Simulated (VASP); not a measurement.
A convergence study with VASP on KNbO₃ (space group P4mm): one setting is varied, all else stays as given below, so the limit is that of these other settings.

```
KNbO3
1.0
    4.03303     0.00000     0.00000
    0.00000     4.03303     0.00000
    0.00000     0.00000     4.13084
K Nb O
1 1 3
Cartesian
  2.01652   2.01652   2.11521
  0.00000   0.00000   0.06163
  2.01652   0.00000   4.02402
  0.00000   2.01652   4.02402
  0.00000   0.00000   1.94831
```

Method: PBE GGA, VASP's PBE PAW potentials (set 64) (plane waves; VASP 6.6.1). The tightest run used: 400 eV cut-off, 13×13×13 Γ-centred mesh, Fermi-Dirac smearing of 0.010 eV, potentials K_sv Nb_sv O.

Gaps are read on the run's mesh, which can miss a band edge.

Q: The settings run are 2×2×2 mesh; 3×3×3 mesh; 4×4×4 mesh; 5×5×5 mesh; 7×7×6 mesh; 7×7×7 mesh; 8×8×8 mesh; 9×9×9 mesh; 10×10×9 mesh; 11×11×10 mesh; 12×12×12 mesh; 13×13×13 mesh. From which on does the energy per atom stay within 0.005 eV/atom of the tightest run?

A: From 4×4×4 mesh on: it is off by 0.0020 there and by no more than 0.005 in any finer run, while 3×3×3 mesh is off by 0.0131.
| setting | E (eV/atom) | pressure (GPa) | largest force (eV/Å) | gap on the mesh (eV) | irreducible k-points | difference judged (eV/atom) |
|---|---|---|---|---|---|---|
| 2×2×2 mesh | -7.6567 | -6.35 | 3.377 | 1.333 | 6 | 0.1268 |
| 3×3×3 mesh | -7.7704 | -7.27 | 1.023 | 1.858 | 6 | 0.0131 |
| 4×4×4 mesh | -7.7814 | -7.41 | 0.578 | 1.524 | 18 | 0.0020 |
| 5×5×5 mesh | -7.7832 | -7.39 | 0.556 | 1.681 | 18 | 0.0003 |
| 7×7×6 mesh | -7.7834 | -7.38 | 0.555 | 1.611 | 40 | 0.0001 |
| 7×7×7 mesh | -7.7832 | -7.41 | 0.555 | 1.610 | 40 | 0.0003 |
| 8×8×8 mesh | -7.7833 | -7.39 | 0.555 | 1.528 | 75 | 0.0001 |
| 9×9×9 mesh | -7.7834 | -7.38 | 0.555 | 1.579 | 75 | 0.0000 |
| 10×10×9 mesh | -7.7834 | -7.39 | 0.555 | 1.528 | 105 | 0.0001 |
| 11×11×10 mesh | -7.7834 | -7.39 | 0.555 | 1.562 | 126 | 0.0001 |
| 12×12×12 mesh | -7.7834 | -7.39 | 0.555 | 1.528 | 196 | 0.0001 |
| 13×13×13 mesh | -7.7834 | -7.38 | 0.555 | 1.552 | 196 | 0.0000 |

Left out are rungs that failed or repeat a setting and relaxations that didn't move; long series are thinned to 24 rows.

The structure comes from a computed database's KNbO3 entry (space group no. 99); how it stands against other phases isn't given here. The cell was not relaxed at this level, forces remain on its atoms.
